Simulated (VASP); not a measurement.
OSZICAR of a VASP run on Li₂S (antifluorite):

**OSZICAR**
```
       N       E                     dE             d eps       ncg     rms          rms(c)
DAV:   1     0.440259153360E+02    0.44026E+02   -0.54676E+03   400   0.116E+03
DAV:   2    -0.279792786413E+01   -0.46824E+02   -0.44049E+02   498   0.200E+02
DAV:   3    -0.897003748716E+01   -0.61721E+01   -0.61521E+01   690   0.576E+01
DAV:   4    -0.920186031039E+01   -0.23182E+00   -0.23172E+00   594   0.129E+01
DAV:   5    -0.920723326276E+01   -0.53730E-02   -0.53727E-02   598   0.173E+00    0.377E+00
DAV:   6    -0.889032350566E+01    0.31691E+00   -0.73893E-01   436   0.387E+00    0.289E+00
DAV:   7    -0.887803577859E+01    0.12288E-01   -0.19926E-01   562   0.224E+00    0.184E+00
DAV:   8    -0.888911749166E+01   -0.11082E-01   -0.34781E-02   514   0.138E+00    0.609E-01
DAV:   9    -0.888823246789E+01    0.88502E-03   -0.30843E-03   514   0.320E-01    0.201E-01
DAV:  10    -0.888877160806E+01   -0.53914E-03   -0.11911E-03   430   0.230E-01    0.118E-01
DAV:  11    -0.888876805324E+01    0.35548E-05   -0.69906E-05   584   0.693E-02    0.392E-02
DAV:  12    -0.888877337713E+01   -0.53239E-05   -0.11587E-05   444   0.267E-02    0.650E-03
DAV:  13    -0.888877309623E+01    0.28090E-06   -0.15112E-06   632   0.922E-03    0.763E-03
DAV:  14    -0.888877295985E+01    0.13638E-06   -0.23022E-07   446   0.492E-03    0.202E-03
DAV:  15    -0.888877300968E+01   -0.49832E-07   -0.51491E-08   252   0.250E-03
   1 F= -.88887730E+01 E0= -.88887730E+01  d E =-.124410E-14
```

Problem. Which electronic solver shows in the log?

Solution. It is blocked Davidson (ALGO = Normal, or the opening steps of other solvers). The INCAR had ALGO = Normal.

Problem. Can the final energy be trusted as converged?

Solution. The run converged. It stopped with EDIFF = 1E-7, NELM = 100 (optB86b-vdW, plane waves, VASP's PBE PAW potentials (set 64)).

The compound is Li2S in the antifluorite structure. This cell is one point of a volume scan, at 1.03 of the reference volume.
